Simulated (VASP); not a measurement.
Computed with PBE GGA, VASP's PBE PAW potentials (set 64) (plane waves; VASP).

VASP input:

POSCAR:
```
Mg2Si
1.0
  0.0000000000   3.1799738354   3.1322742279
  3.1322742279   0.0000000000   3.1322742279
  3.1322742279   3.1799738354   0.0000000000
Mg Si
2 1
Cartesian
  1.5661371139   1.5899869177   1.5661371139
  4.6984113418   4.7699607531   4.6984113418
  3.1322742279   3.1799738354   6.2645484558
```

KPOINTS:
```
Automatic mesh
0
Gamma
 6 6 6
0 0 0
```

**INCAR**
```
ALGO = Normal
LREAL = F
LASPH = T   ! aspherical one-centre terms
NELM = 100   ! most electronic steps
GGA = PE   ! PBE
ISMEAR = 0   ! Gaussian
ISIF = 2
SIGMA = 0.05   ! width (eV)
SYSTEM = Mg2Si
EDIFF = 1E-7   ! SCF stop (eV)
LCHARG = F
ENCUT = 480
LWAVE = F
PREC = Accurate
```

POTCAR, in this order: Mg Si (PBE.64 set). Program: vasp_std.

What VASP printed:

OSZICAR:
```
       N       E                     dE             d eps       ncg     rms          rms(c)
DAV:   1     0.623868105199E+01    0.62387E+01   -0.26986E+03   480   0.688E+02
DAV:   2    -0.911070863177E+01   -0.15349E+02   -0.14581E+02   688   0.655E+01
DAV:   3    -0.944666854441E+01   -0.33596E+00   -0.33596E+00   624   0.112E+01
DAV:   4    -0.944799223288E+01   -0.13237E-02   -0.13237E-02   736   0.817E-01
DAV:   5    -0.944799584533E+01   -0.36125E-05   -0.36125E-05   664   0.383E-02    0.357E+00
DAV:   6    -0.895418916875E+01    0.49381E+00   -0.12110E+00   512   0.463E+00    0.203E+00
DAV:   7    -0.888284072546E+01    0.71348E-01   -0.40961E-01   656   0.289E+00    0.941E-01
DAV:   8    -0.888275308416E+01    0.87641E-04   -0.10750E-02   528   0.769E-01    0.231E-01
DAV:   9    -0.888273749999E+01    0.15584E-04   -0.17769E-04   720   0.961E-02    0.159E-01
DAV:  10    -0.888281752044E+01   -0.80020E-04   -0.20434E-04   528   0.832E-02    0.657E-02
DAV:  11    -0.888281214227E+01    0.53782E-05   -0.87555E-06   600   0.160E-02    0.336E-02
DAV:  12    -0.888281071821E+01    0.14241E-05   -0.10436E-05   520   0.157E-02    0.427E-03
DAV:  13    -0.888281081712E+01   -0.98916E-07   -0.29188E-07   696   0.371E-03
   1 F= -.88828108E+01 E0= -.88827560E+01  d E =-.109540E-03
```

### OUTCAR
```
------------------------ aborting loop because EDIFF is reached ----------------------------------------
  FORCE on cell =-STRESS in cart. coord.  units (eV):
  Direction    XX          YY          ZZ          XY          YZ          ZX
  --------------------------------------------------------------------------------------
  Total        0.8672042      0.2976478      0.8672042     -0.0000000     -0.0000000      0.0000000
  in kB       22.2668543      7.6425821     22.2668543     -0.0000000     -0.0000000      0.0000000
  external PRESSURE =      17.3920969 kB  Pullay stress =       0.0000000 kB
  volume of cell :       62.40
      direct lattice vectors                 reciprocal lattice vectors
     0.000000000  3.179973835  3.132274228    -0.159628424  0.157233998  0.159628424
     3.132274228  0.000000000  3.132274228     0.159628424 -0.157233998  0.159628424
     3.132274228  3.179973835  0.000000000     0.159628424  0.157233998 -0.159628424
  FREE ENERGIE OF THE ION-ELECTRON SYSTEM (eV)
  ---------------------------------------------------
  free  energy   TOTEN  =        -8.8828108171 eV

  energy  without entropy=       -8.8827012771  energy(sigma->0) =       -8.88275605
```
(Selected blocks of OUTCAR.)

The compound is Mg2Si in the antifluorite structure. This cell was strained or had an atom moved on purpose.
